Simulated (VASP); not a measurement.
# GdSe2 (Fm-3m) in VASP: further runs

GdSe2 is run at these levels: PBEsol; tasks: single point.

Everything below comes from runs of VASP 6.6.1. Logs are shortened: lines on timing, memory, paths and dates and some standing lists are left out, and cuts for length are marked.

### 1 The cell of the first run

Symmetry: Fm-3m, No. 225, cubic system. The conventional cell has a = 6.700 Å, b = 6.700 Å, c = 6.700 Å, α = 90.00°, β = 90.00°, γ = 90.00°. Gd (site symmetry m-3m) has 8 Se at 2.90 Å within 3.8 Å. Se (site symmetry -43m) has 4 Gd at 2.90 Å and 6 Se at 3.35 Å within 3.8 Å.

### 2 Single point, PBEsol, collinear spin, ferromagnetic start (25.06 Å³/atom)

File INCAR:

```
PREC = Accurate
ENCUT = 520
EDIFF = 1E-7
ISMEAR = 0
SIGMA = 0.05
LREAL = False
LASPH = True
NELM = 150
ALGO = Normal
ISIF = 2
LWAVE = False
LCHARG = False
ISPIN = 2
MAGMOM = 7.57 0 0
LORBIT = 11
LMAXMIX = 6
GGA = PS
NBANDS = 26
```

File KPOINTS:

```
Automatic mesh
0
Gamma
  8 8 8
```

File POSCAR:

```
GdSe2
1.0
    0.0000000000      3.3498249126      3.3498249126
    3.3498249126      0.0000000000      3.3498249126
    3.3498249126      3.3498249126      0.0000000000
Gd Se
1 2
Direct
    0.0000000000      0.0000000000      0.0000000000
    0.2500000000      0.2500000000      0.2500000000
    0.7500000000      0.7500000000      0.7500000000
```

Potentials or basis: VASP PAW PBE potentials, release 64 (Gd, Se).

Started as:

```
cat potpaw_PBE.64/Gd/POTCAR potpaw_PBE.64/Se/POTCAR > POTCAR
mpirun -np 1 vasp_std > vasp.out
```

OUTCAR:

```text
PREC = Accurate
   ENCUT = 520
   EDIFF = 1E-7
   ISMEAR = 0
   LREAL = False
   LASPH = True
   NELM = 150
   ISIF = 2
   ISPIN = 2
   LORBIT = 11
   GGA = PS

 ion  position               nearest neighbor table
   1  0.000  0.000  0.000-   3 2.90   3 2.90   3 2.90   2 2.90   3 2.90   2 2.90   2 2.90   2 2.90

   2  0.250  0.250  0.250-   1 2.90   1 2.90   1 2.90   1 2.90
   3  0.750  0.750  0.750-   1 2.90   1 2.90   1 2.90   1 2.90

  LATTYP: Found a face centered cubic cell.
 ALAT       =     6.6996498252

  Lattice vectors:

 A1 = (   0.0000000000,   3.3498249126,   3.3498249126)
 A2 = (   3.3498249126,   0.0000000000,   3.3498249126)
 A3 = (   3.3498249126,   3.3498249126,   0.0000000000)

Analysis of symmetry for initial positions (statically):
=====================================================================
 Subroutine PRICEL returns:
 Original cell was already a primitive cell.

 Routine SETGRP: Setting up the symmetry group for a
 face centered cubic supercell.

 Subroutine GETGRP returns: Found 48 space group operations
 (whereof 48 operations were pure point group operations)
 out of a pool of 48 trial point group operations.

The static configuration has the point symmetry O_h .

Analysis of symmetry for dynamics (positions and initial velocities):
=====================================================================
 Subroutine PRICEL returns:
 Original cell was already a primitive cell.

 Routine SETGRP: Setting up the symmetry group for a
 face centered cubic supercell.

 Subroutine GETGRP returns: Found 48 space group operations
 (whereof 48 operations were pure point group operations)
 out of a pool of 48 trial point group operations.

The dynamic configuration has the point symmetry O_h .

Analysis of structural, dynamic, and magnetic symmetry:
=====================================================================
 Subroutine PRICEL returns:
 Original cell was already a primitive cell.

 Routine SETGRP: Setting up the symmetry group for a
 face centered cubic supercell.

 Subroutine GETGRP returns: Found 48 space group operations
 (whereof 48 operations were pure point group operations)
 out of a pool of 48 trial point group operations.

The overall configuration has the point symmetry O_h .

 Subroutine INISYM returns: Found 48 space group operations
 (whereof 48 operations are pure point group operations),
 and found     1 'primitive' translations

----------------------------------------------------------------------------------------

                                     Primitive cell

  volume of cell :      75.1790

  direct lattice vectors                    reciprocal lattice vectors
     0.000000000  3.349824913  3.349824913    -0.149261532  0.149261532  0.149261532
     3.349824913  0.000000000  3.349824913     0.149261532 -0.149261532  0.149261532
     3.349824913  3.349824913  0.000000000     0.149261532  0.149261532 -0.149261532

  length of vectors
     4.737367823  4.737367823  4.737367823     0.258528558  0.258528558  0.258528558

  position of ions in fractional coordinates (direct lattice)
     0.000000000  0.000000000  0.000000000
     0.250000000  0.250000000  0.250000000
     0.750000000  0.750000000  0.750000000

  ion indices of the primitive-cell ions
   primitive index   ion index
                 1           1
                 2           2
                 3           3

----------------------------------------------------------------------------------------

 KPOINTS: Automatic mesh

Automatic generation of k-mesh.
 Grid dimensions read from file:
 generate k-points for:    8    8    8

 Generating k-lattice:

  Cartesian coordinates                     Fractional coordinates (reciprocal lattice)
    -0.018657692  0.018657692  0.018657692     0.125000000  0.000000000  0.000000000
     0.018657692 -0.018657692  0.018657692     0.000000000  0.125000000  0.000000000
     0.018657692  0.018657692 -0.018657692     0.000000000  0.000000000  0.125000000

  Length of vectors
     0.032316070  0.032316070  0.032316070

  Shift w.r.t. Gamma in fractional coordinates (k-lattice)
     0.000000000  0.000000000  0.000000000

 Subroutine IBZKPT returns following result:
 ===========================================

 Found     29 irreducible k-points:

 Following reciprocal coordinates:
            Coordinates               Weight
  0.000000  0.000000  0.000000      1.000000
  0.125000  0.000000  0.000000      8.000000
  0.250000  0.000000  0.000000      8.000000
  0.375000  0.000000  0.000000      8.000000
  0.500000  0.000000  0.000000      4.000000
  0.125000  0.125000  0.000000      6.000000
[... 16 lines left out ...]
  0.500000  0.250000  0.125000     48.000000
 -0.375000  0.250000  0.125000     24.000000
 [... further k-points ...]
   k-points           NKPTS =     29   k-points in BZ     NKDIM =     29   number of bands    NBANDS=     26
   number of dos      NEDOS =    301   number of ions     NIONS =      3
   total plane-waves  NPLWV =  46656
   dimension x,y,z NGX =    36 NGY =   36 NGZ =   36
   dimension x,y,z NGXF=    72 NGYF=   72 NGZF=   72
   ions per type =               1   2
   NGX,Y,Z   is equivalent  to a cutoff of  12.63, 12.63, 12.63 a.u.
   NGXF,Y,Z  is equivalent  to a cutoff of  25.27, 25.27, 25.27 a.u.
 SYSTEM =  unknown system
   PREC   = accura    normal or accurate (medium, high low for compatibility)
   ISTART =      0    job   : 0-new  1-cont  2-samecut
   ICHARG =      2    charge: 1-file 2-atom 10-const
   ISPIN  =      2    spin polarized calculation?
   LNONCOLLINEAR =      F non collinear calculations
   LSORBIT =      F    spin-orbit coupling
   LASPH  =      T    aspherical Exc in radial PAW
   ENCUT  =  520.0 eV  38.22 Ry    6.18 a.u.   8.81  8.81  8.81*2*pi/ulx,y,z
   NELM   =    150;   NELMIN=  2; NELMDL= -5     # of ELM steps
   EDIFF  = 0.1E-06   stopping-criterion for ELM
   LREAL  =      F    real-space projection
   EDIFFG = 0.1E-05   stopping-criterion for IOM
   NSW    =      0    number of steps for IOM
   IBRION =     -1    ionic relax: 0-MD 1-quasi-New 2-CG
   NFREE  =      0    steps in history (QN), initial steepest desc. (CG)
   ISIF   =      2    stress and relaxation
   ISYM   =      2    0-nonsym 1-usesym 2-fastsym
   POTIM  = 0.5000    time-step for ionic-motion
   TEBEG  =    0.0;   TEEND  =   0.0 temperature during run
   PSTRESS=    0.0 pullay stress
   NELECT =      30.0000    total number of electrons
   NUPDOWN=      -1.0000    fix difference up-down
   EMIN   =  10.00;   EMAX   =-10.00  energy-range for DOS
   EFERMI =   0.00;   METHOD = LEGACY
   ISMEAR =     0;   SIGMA  =   0.05  broadening in eV -4-tet -1-fermi 0-gaus
   EFERMI_NEDOS =   21; number of points for ismear=-14 and -15
   IALGO  =     38    algorithm
   IMIX   =      4    mixing-type and parameters
     AMIX     =   0.40;   BMIX     =  1.00
     AMIX_MAG =   1.60;   BMIX_MAG =  1.00
  volume/ion in A,a.u.               =      25.06       169.11
  Fermi-wavevector in a.u.,A,eV,Ry     =   1.205267  2.277624 19.764744  1.452668
  Thomas-Fermi vector in A             =   2.340968
   LORBIT       =     11    0 simple, 1 ext, 2 COOP (PROOUT), +10 PAW based schemes
   GGA     = PS    functional components
   LHFCALC =     F    Hartree Fock is set to
   AEXX    =    0.0000 exact exchange contribution
   IVDW    =     0    specifies the selected vdW correction
   LEPSILON=     F    determine dielectric tensor
   LRPA    =     F    only Hartree local field effects (RPA)
 spin polarized calculation
 Gauss-broadening in eV      SIGMA  =   0.05
  energy-cutoff  :      520.00
  volume of cell :       75.18
 maximum number of plane-waves:      2085
   NGX = 17   NGY = 17   NGZ = 17

 number of electron      30.0000006 magnetization       6.7515110

 Free energy of the ion-electron system (eV)
  ---------------------------------------------------
  ext. energy  EPLUGINS =         0.00000000
  ---------------------------------------------------
  free energy    TOTEN  =       -23.79344660 eV

  energy without entropy =      -23.78998338  energy(sigma->0) =      -23.79171499

 E-fermi :   3.0129     XC(G=0): -10.0291

 val. band max:        3.0118394398   @ k =   0.1250   0.1250   0.0000
 cond. band min:       3.0423015412   @ k =   0.2500   0.2500   0.0000
 fundamental gap:      0.0304621014
 Fermi energy:         3.0129345278

 spin component 1

 k-point     1 :       0.0000    0.0000    0.0000
  band No.  band energies     occupation
      1     -41.2018      1.00000
      2     -18.6298      1.00000
      3     -18.6298      1.00000
      4     -18.6298      1.00000
      5     -10.2162      1.00000
      6      -7.7843      1.00000
[... 18 lines left out ...]
     25       9.3029      0.00000
     26      10.4301      0.00000

 k-point     2 :       0.1250    0.0000    0.0000
  band No.  band energies     occupation
      1     -41.2015      1.00000
      2     -18.6476      1.00000
      3     -18.6318      1.00000
      4     -18.6318      1.00000
      5     -10.0976      1.00000
      6      -7.9126      1.00000
[... 18 lines left out ...]
     25       9.1083      0.00000
     26      10.7436      0.00000

 k-point     3 :       0.2500    0.0000    0.0000
  band No.  band energies     occupation
      1     -41.2008      1.00000
      2     -18.6896      1.00000
      3     -18.6365      1.00000
      4     -18.6365      1.00000
      5      -9.7871      1.00000
      6      -8.2105      1.00000
[... 572 lines left out ...]
 k-point    23 :       0.5000    0.2500    0.1250
  band No.  band energies     occupation
      1     -41.1996      1.00000
      2     -18.7232      1.00000
      3     -18.6705      1.00000
      4     -18.6477      1.00000
      5      -9.2116      1.00000
      6      -8.6202      1.00000
[... 18 lines left out ...]
     25      10.5783      0.00000
     26      11.0245      0.00000

 k-point    24 :      -0.3750    0.2500    0.1250
  band No.  band energies     occupation
      1     -41.1993      1.00000
      2     -18.7309      1.00000
      3     -18.6768      1.00000
      4     -18.6502      1.00000
      5      -9.0116      1.00000
      6      -8.7699      1.00000
[... 18 lines left out ...]
     25      10.6427      0.00000
     26      10.7270      0.00000

 [... further k-points ...]

 spin component 2

 k-point     1 :       0.0000    0.0000    0.0000
  band No.  band energies     occupation
      1     -38.1257      1.00000
      2     -16.4704      1.00000
      3     -16.4703      1.00000
      4     -16.4703      1.00000
      5     -10.2506      1.00000
      6      -7.8635      1.00000
[... 18 lines left out ...]
     25       9.5972      0.00000
     26      11.3176      0.00000

 k-point     2 :       0.1250    0.0000    0.0000
  band No.  band energies     occupation
      1     -38.1251      1.00000
      2     -16.5011      1.00000
      3     -16.4733      1.00000
      4     -16.4733      1.00000
      5     -10.1199      1.00000
      6      -7.9894      1.00000
[... 18 lines left out ...]
     25       9.5083      0.00000
     26      11.4986      0.00000

 k-point     3 :       0.2500    0.0000    0.0000
  band No.  band energies     occupation
      1     -38.1239      1.00000
      2     -16.5725      1.00000
      3     -16.4804      1.00000
      4     -16.4804      1.00000
      5      -9.7891      1.00000
      6      -8.2723      1.00000
[... 572 lines left out ...]
 k-point    23 :       0.5000    0.2500    0.1250
  band No.  band energies     occupation
      1     -38.1221      1.00000
      2     -16.6279      1.00000
      3     -16.5371      1.00000
      4     -16.4974      1.00000
      5      -9.1971      1.00000
      6      -8.6480      1.00000
[... 18 lines left out ...]
     25      11.1272      0.00000
     26      11.3534      0.00000

 k-point    24 :      -0.3750    0.2500    0.1250
  band No.  band energies     occupation
      1     -38.1217      1.00000
      2     -16.6396      1.00000
      3     -16.5484      1.00000
      4     -16.5012      1.00000
      5      -9.0376      1.00000
      6      -8.7447      1.00000
[... 18 lines left out ...]
     25      10.9829      0.00000
     26      11.1982      0.00000

 [... further k-points ...]

------------------------ aborting loop because EDIFF is reached ----------------------------------------

  FORCE on cell =-STRESS in cart. coord.  units (eV):
  Direction    XX          YY          ZZ          XY          YZ          ZX
  --------------------------------------------------------------------------------------
  -------------------------------------------------------------------------------------
  Total        1.3670225      1.3670225      1.3670225      0.0000000      0.0000000      0.0000000
  in kB       29.1333157     29.1333157     29.1333157      0.0000000      0.0000000      0.0000000
  external PRESSURE =      29.1333157 kB  Pullay stress =       0.0000000 kB

 VOLUME and BASIS-vectors are now :
 -----------------------------------------------------------------------------
  energy-cutoff  :      520.00
  volume of cell :       75.18
      direct lattice vectors                 reciprocal lattice vectors
     0.000000000  3.349824913  3.349824913    -0.149261532  0.149261532  0.149261532
     3.349824913  0.000000000  3.349824913     0.149261532 -0.149261532  0.149261532
     3.349824913  3.349824913  0.000000000     0.149261532  0.149261532 -0.149261532

 POSITION                                       TOTAL-FORCE (eV/Angst)
 -----------------------------------------------------------------------------------
      0.00000      0.00000      0.00000         0.000000      0.000000      0.000000
      1.67491      1.67491      1.67491        -0.000000     -0.000000     -0.000000
      5.02474      5.02474      5.02474         0.000000      0.000000      0.000000
 -----------------------------------------------------------------------------------
    total drift:                               -0.000000      0.000000      0.000000

  FREE ENERGIE OF THE ION-ELECTRON SYSTEM (eV)
  ---------------------------------------------------
  free  energy   TOTEN  =       -23.7934465972 eV

  energy  without entropy=      -23.7899833850  energy(sigma->0) =      -23.79171499

 total charge

# of ion       s       p       d       f       tot
--------------------------------------------------
    1        2.028   5.605   0.514   7.038  15.185
    2        1.469   2.368   0.023   0.000   3.860
    3        1.469   2.368   0.023   0.000   3.860
--------------------------------------------------
tot          4.966  10.341   0.561   7.038  22.905

 magnetization (x)

# of ion       s       p       d       f       tot
--------------------------------------------------
    1       -0.002  -0.072   0.057   6.761   6.743
    2       -0.002  -0.074   0.001   0.000  -0.074
    3       -0.002  -0.074   0.001   0.000  -0.074
--------------------------------------------------
tot         -0.006  -0.219   0.059   6.761   6.594
```

Run time: 9.2 min. Hardware: 1 thread of Intel Xeon 8259CL, shared host; peak memory 0.31 GiB.

What came out:

| Property | Result |
| --- | --- |
| Free energy | -23.7934 eV |
| Pressure | 2.9 GPa |
| Net moment | 6.75 μB per cell |
| Site moments | Gd +6.74; Se -0.07 μB |
| Valence electrons inside the program's atomic spheres | Gd 15.19; Se 3.86 |

Levels at points of the mesh, in eV from the Fermi level:
Spin up:
```
           k point  band 16  band 17  band 18  band 19  band 20  band 21
(0.00, 0.00, 0.00)    -3.57     0.41     0.41     0.41     2.15     2.15
(0.50, 0.00, 0.00)    -2.27    -1.67    -1.25    -1.25     2.80     2.80
(0.50, 0.50, 0.00)    -2.80    -0.45    -0.45     1.43     1.88     3.51
```
Spin down:
```
           k point  band 8  band 9  band 10  band 11  band 12  band 13  band 14  band 15  band 16  band 17
(0.00, 0.00, 0.00)   -3.65   -3.65    -0.06    -0.06    -0.06     1.54     1.54     1.54     1.60     1.91
(0.50, 0.00, 0.00)   -2.81   -2.19    -1.95    -1.45    -1.45     1.40     1.49     1.49     1.55     1.69
(0.50, 0.50, 0.00)   -2.94   -2.94    -0.33    -0.33     0.46     1.42     1.47     1.47     1.52     1.60
```

Caveat: the PAW data sets were made with another functional, which shifts forces and pressure a little; spin-orbit coupling is left out, which moves the levels of the heavy elements; a cell with one magnetic atom can't hold antiferromagnetic order, which such compounds often take; semilocal functionals describe open f shells poorly, which spoils levels, moments and volumes. The state reached can hang on the start; a lower one may exist.

### 3 Single point, PBEsol, collinear spin, ferromagnetic start (25.58 Å³/atom)

This run uses another cell than the first one, of 25.58 Å³/atom.

File INCAR:

```
  ALGO = Normal
  EDIFF = 1E-6
  ENCUT = 520
  GGA = PS
  ISIF = 2
  ISMEAR = 0
  ISPIN = 2
  LASPH = T
  LCHARG = F
  LMAXMIX = 6
  LORBIT = 11
  LREAL = F
  LWAVE = F
  MAGMOM = 7.57 0 0
  NBANDS = 26
  NELM = 150
  PREC = Accurate
  SIGMA = 0.05
```

File KPOINTS:

```
k-points
0
Gamma
  8 8 8
```

File POSCAR:

```
GdSe2
1.0
    0.0000000000      3.3729278834      3.3729278834
    3.3729278834      0.0000000000      3.3729278834
    3.3729278834      3.3729278834      0.0000000000
Gd Se
1 2
Direct
    0.0000000000      0.0000000000      0.0000000000
    0.2500000000      0.2500000000      0.2500000000
    0.7500000000      0.7500000000      0.7500000000
```

Potentials or basis: VASP PAW PBE potentials, release 64 (Gd, Se).

Started as:

```
cat potpaw_PBE.64/Gd/POTCAR potpaw_PBE.64/Se/POTCAR > POTCAR
mpirun -np 1 vasp_std > vasp.out
```

Wall time 8.3 min (1 thread of Intel Xeon 8259CL, shared host); peak memory 0.31 GiB.

It converged, with:

- Free energy: -23.8149 eV
- Pressure: 1.4 GPa
- Net moment: 6.75 μB per cell
- Site moments: Gd +6.75; Se -0.07 μB
- Valence electrons inside the program's atomic spheres: Gd 15.17; Se 3.85

Levels at points of the mesh, in eV from the Fermi level:
Spin up:
| k point | band 15 | band 16 | band 17 | band 18 | band 19 | band 20 | band 21 | band 22 |
| --- | --- | --- | --- | --- | --- | --- | --- | --- |
| (0.00, 0.00, 0.00) | -3.61 | -3.61 | 0.40 | 0.40 | 0.40 | 2.18 | 2.18 | 4.55 |
| (0.50, 0.00, 0.00) | -2.80 | -2.24 | -1.65 | -1.23 | -1.23 | 2.81 | 2.81 | 4.33 |
| (0.50, 0.50, 0.00) | -2.76 | -2.76 | -0.43 | -0.43 | 1.38 | 1.90 | 3.49 | 4.31 |
Spin down:
```
           k point  band 10  band 11  band 12  band 13  band 14  band 15
(0.00, 0.00, 0.00)    -0.05    -0.05    -0.05     1.50     1.50     1.50
(0.50, 0.00, 0.00)    -1.91    -1.42    -1.42     1.37     1.45     1.45
(0.50, 0.50, 0.00)    -0.31    -0.31     0.45     1.39     1.43     1.43
```

Caveat: the PAW data sets were made with another functional, which shifts forces and pressure a little; spin-orbit coupling is left out, which moves the levels of the heavy elements; a cell with one magnetic atom can't hold antiferromagnetic order, which such compounds often take; semilocal functionals describe open f shells poorly, which spoils levels, moments and volumes.

(Continued in part 2 of 2.)
